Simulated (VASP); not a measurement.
Here is the system:

```xyz
5
Lattice="-1.8435 1.8435 4.3340 1.8435 -1.8435 4.3340 1.8435 1.8435 -4.3340" Properties=species:S:1:pos:R:3 pbc="T T T"
N      0.0000     0.0000     1.2300
N      0.0000     0.0000     7.4380
C      0.0000     0.0000     0.0000
Li     0.0000     1.8435     2.1670
Li     1.8435     0.0000     2.1670
```

All values below come from LDA (Ceperley-Alder, Perdew-Zunger), VASP's LDA PAW potentials (set 64) (plane waves; VASP 6.6.1). Run with 400 eV cut-off, 9×9×9 Γ-centred mesh, Fermi-Dirac smearing of 0.10 eV, potentials N C Li_sv.

### Question
Give the energies of bands 5 to 13 at the high-symmetry points, in eV from the valence-band maximum.

### Answer

```
band      Γ      X      P      N      M      S      R
----  -----  -----  -----  -----  -----  -----  -----
5     -5.81  -5.44  -5.43  -5.38  -4.81  -5.56  -5.44
6     -3.94  -4.94  -4.84  -5.29  -4.47  -4.57  -4.90
7     -3.94  -4.73  -4.84  -4.05  -4.40  -4.55  -4.66
8     -3.33  -4.41  -4.42  -3.99  -4.40  -4.12  -4.46
9     -1.32  -1.35  -1.00  -1.07   0.00  -0.81  -1.24
10    -1.32  -0.62  -1.00  -0.56   0.00  -0.37  -0.57
11     3.70   5.59   5.82   6.06   3.32   5.54   5.54
12     6.34   5.61   6.25   6.09   5.12   5.78   5.71
13     7.15   6.91   6.25   6.66   5.12   5.99   6.78
```

The gap is direct, 3.32 eV, from the valence maximum at M to the conduction minimum at M.

The structure comes from a measured Li2CN2 entry of the Crystallography Open Database, whose conditions weren't checked. The cell was not relaxed at this level.
